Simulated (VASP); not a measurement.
Calculation: PBEsol GGA, VASP's PBE PAW potentials (set 64) (plane waves; VASP 6.6.1).

The input files of a VASP run:

### POSCAR
```
PbO2
1
    4.6385365758    -0.0000000000     0.0000000000
    0.0000000000     4.6385365758     0.0000000000
    0.0000000000     0.0000000000     3.3868031683
Pb O
2 4
Direct
  0.0000000000   0.0000000000   0.0000000000
  0.5000000000   0.5000000000   0.5000000000
  0.3081612773   0.3081612773   0.0000000000
  0.8081612773   0.1918387227   0.5000000000
  0.1918387227   0.8081612773   0.5000000000
  0.6918387227   0.6918387227   0.0000000000
```

**INCAR**
```
ALGO = Normal
EDIFF = 1E-6
EDIFFG = -0.02
ENCUT = 620
GGA = PS
IBRION = 2
ISIF = 3
ISMEAR = 1
LASPH = .True.
LCHARG = .False.
LMAXMIX = 4
LREAL = .False.
LWAVE = .False.
NELM = 100
NSW = 40
PREC = Accurate
PSTRESS = 300
SIGMA = 0.1
SYSTEM = PbO2
```

**KPOINTS**
```
Automatic mesh
0
Gamma
7 7 9
0 0 0
```

POTCAR, in this order: Pb_d O (PBE.64 set). Program: vasp_std.

Output

### OSZICAR
```
       N       E                     dE             d eps       ncg     rms          rms(c)
DAV:   1     0.752664163291E+03    0.75266E+03   -0.29664E+04  3107   0.242E+03
DAV:   2     0.656320372674E+02   -0.68703E+03   -0.66194E+03  3409   0.620E+02
DAV:   3    -0.339229686640E+02   -0.99555E+02   -0.97583E+02  3856   0.249E+02
DAV:   4    -0.384531282039E+02   -0.45302E+01   -0.45113E+01  3706   0.553E+01
DAV:   5    -0.386511260527E+02   -0.19800E+00   -0.19792E+00  4192   0.111E+01    0.137E+01
DAV:   6    -0.330665953349E+02    0.55845E+01   -0.21712E+01  4810   0.612E+01    0.399E+00
DAV:   7    -0.331181728759E+02   -0.51578E-01   -0.17411E+00  3366   0.930E+00    0.265E+00
DAV:   8    -0.330858633985E+02    0.32309E-01   -0.37900E-01  4837   0.807E+00    0.104E+00
DAV:   9    -0.330614832005E+02    0.24380E-01   -0.92367E-02  4957   0.463E+00    0.147E-01
DAV:  10    -0.330621816614E+02   -0.69846E-03   -0.88961E-03  4711   0.874E-01    0.903E-02
DAV:  11    -0.330621744719E+02    0.71895E-05   -0.47539E-04  4986   0.258E-01    0.211E-02
DAV:  12    -0.330621709803E+02    0.34915E-05   -0.19560E-05  4974   0.678E-02    0.124E-02
DAV:  13    -0.330621681446E+02    0.28357E-05   -0.13554E-05  4382   0.552E-02    0.822E-04
DAV:  14    -0.330621682469E+02   -0.10225E-06   -0.19109E-06  2496   0.142E-02
   1 F= -.19417512E+02 E0= -.19417634E+02  d E =-.194175E+02
```

**OUTCAR**
```
------------------------ aborting loop because EDIFF is reached ----------------------------------------
  FORCE on cell =-STRESS in cart. coord.  units (eV):
  Direction    XX          YY          ZZ          XY          YZ          ZX
  --------------------------------------------------------------------------------------
  Total       13.6237836     13.6237836     13.6831017      0.0000000      0.0000000      0.0000000
  in kB      299.5410803    299.5410803    300.8452851      0.0000000      0.0000000      0.0000000
  external PRESSURE =      -0.0241847 kB  Pullay stress =     300.0000000 kB
  volume of cell :       72.87
      direct lattice vectors                 reciprocal lattice vectors
     4.638536576  0.000000000  0.000000000     0.215585235  0.000000000  0.000000000
     0.000000000  4.638536576  0.000000000     0.000000000  0.215585235  0.000000000
     0.000000000  0.000000000  3.386803168     0.000000000  0.000000000  0.295263690
 POSITION                                       TOTAL-FORCE (eV/Angst)
 -----------------------------------------------------------------------------------
      0.00000      0.00000      0.00000         0.000000      0.000000      0.000000
      2.31927      2.31927      1.69340         0.000000      0.000000      0.000000
      1.42942      1.42942      0.00000        -0.006648     -0.006648      0.000000
      3.74869      0.88985      1.69340        -0.006648      0.006648      0.000000
      0.88985      3.74869      1.69340         0.006648     -0.006648      0.000000
      3.20912      3.20912      0.00000         0.006648      0.006648      0.000000
 -----------------------------------------------------------------------------------
    total drift:                                0.000000     -0.000000      0.000000
  FREE ENERGIE OF THE ION-ELECTRON SYSTEM (eV)
  ---------------------------------------------------
  free  energy   TOTEN  =       -33.0621682469 eV

  energy  without entropy=      -33.0625340187  energy(sigma->0) =      -33.06229017
  enthalpy is  TOTEN    =       -19.4175119455 eV   P V=       13.6446563014

 reached required accuracy - stopping structural energy minimisation
```
(Selected blocks of OUTCAR.)

The compound is PbO2 in the rutile structure. It was relaxed first under an external pressure of 30 GPa. Symmetry holds it in the rutile structure here; at this pressure real PbO2 has transformed to denser phases.
